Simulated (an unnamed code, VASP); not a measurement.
PtW3: VASP beside the unnamed code

Contents of POSCAR:

```
PtW3
1.0
    5.8688289225      0.0000000000      0.0000000000
   -2.9344144613      5.0825549373      0.0000000000
    0.0000000000      0.0000000000      5.7137906549
Pt W
2 6
Direct
    0.0000000000      0.0000000000      0.0000000000
    0.0000000000      0.0000000000      0.5000000000
    0.2600000000      0.0000000000      0.2500000000
    0.2600000000      0.2600000000      0.7500000000
    0.0000000000      0.2600000000      0.2500000000
    0.7400000000      0.0000000000      0.7500000000
    0.7400000000      0.7400000000      0.2500000000
    0.0000000000      0.7400000000      0.7500000000
```

File INCAR.step1:

```
ALGO = Normal
EDIFF = 1E-4
ENCUT = 520
GGA = PE
ISMEAR = 0
LASPH = T
LCHARG = F
LREAL = F
LWAVE = T
NBANDS = 62
NELM = 100
PREC = Accurate
SIGMA = 0.1
```

The input INCAR.step2:

```
ALGO = Normal
EDIFF = 1E-6
ENCUT = 520
ISIF = 2
ISMEAR = 0
ISTART = 1
LASPH = T
LCHARG = F
LMIXTAU = T
LREAL = F
LWAVE = F
METAGGA = R2SCAN
NBANDS = 62
NELM = 100
PREC = Accurate
SIGMA = 0.1
```

KPOINTS

```
k-points
0
Gamma
  6 6 4
```

Input for the unnamed code:

```yaml
crystal:
  lattice:
    - [5.8688289225, 0.0, 0.0]
    - [-2.9344144613, 5.0825549373, 0.0]
    - [0.0, 0.0, 5.7137906549]
  atoms:
    - { symbol: Pt, position: [0.0, 0.0, 0.0] }
    - { symbol: Pt, position: [0.0, 0.0, 0.5] }
    - { symbol: W, position: [0.26, 0.0, 0.25] }
    - { symbol: W, position: [0.26, 0.26, 0.75] }
    - { symbol: W, position: [0.0, 0.26, 0.25] }
    - { symbol: W, position: [0.74, 0.0, 0.75] }
    - { symbol: W, position: [0.74, 0.74, 0.25] }
    - { symbol: W, position: [0.0, 0.74, 0.75] }
basis:
  ecutwfc: 500
kpoints:
  mp_grid: { grid: [6, 6, 4] }
hamiltonian:
  xc: r2scan
scf:
  occupations: { method: gaussian, width: 0.1 }
  lower_state_search: "off"
output:
  forces: true
  stress: true
  eigenvalues: true
```

Alike in both runs: task single point; functional r2SCAN; k mesh 6 × 6 × 4; occupations gaussian, width 0.1 eV; no spin polarisation.

```csv
,VASP,unnamed code
version,VASP 6.6.1,unnamed code
potentials or method,"VASP PAW PBE potentials, release 64 (Pt, W_sv)","scalar-relativistic, plane waves, PAW"
plane-wave cutoff (eV),520,500
valence electrons in the cell,104,120
```

|  | VASP | unnamed code | unnamed code less VASP |
| --- | --- | --- | --- |
| gap on the k mesh at the Fermi level (eV) | none | none | - |
| rms of the force components (eV/Å) | 11.783 | 11.411 | -0.3717 |

Atom by atom the forces differ by 0.372 eV/Å (rms over components). A gap of «none» marks a metal or a gap that the smearing closes. The two sets of potentials don't hold the same shells in valence.

Caveats: the PAW data sets were made with another functional, which shifts forces and pressure a little (VASP). The runs have no spin-orbit coupling, so splittings on Pt, W are missing.

Time and hardware:

- unnamed code: 21 s of wall time on 1 thread of an Intel Xeon Platinum 8488C (Sapphire Rapids), started by `dft run input.yaml --threads 1 --pin off --max-ram 2560MiB --backend cpu --events-out ev --progress --plain --runs-dir out`.

Each time is that of a single run on a shared host, so it is rough. A time includes anything else that the run computed. The unnamed code was a development build. These times show the scale of the cost.
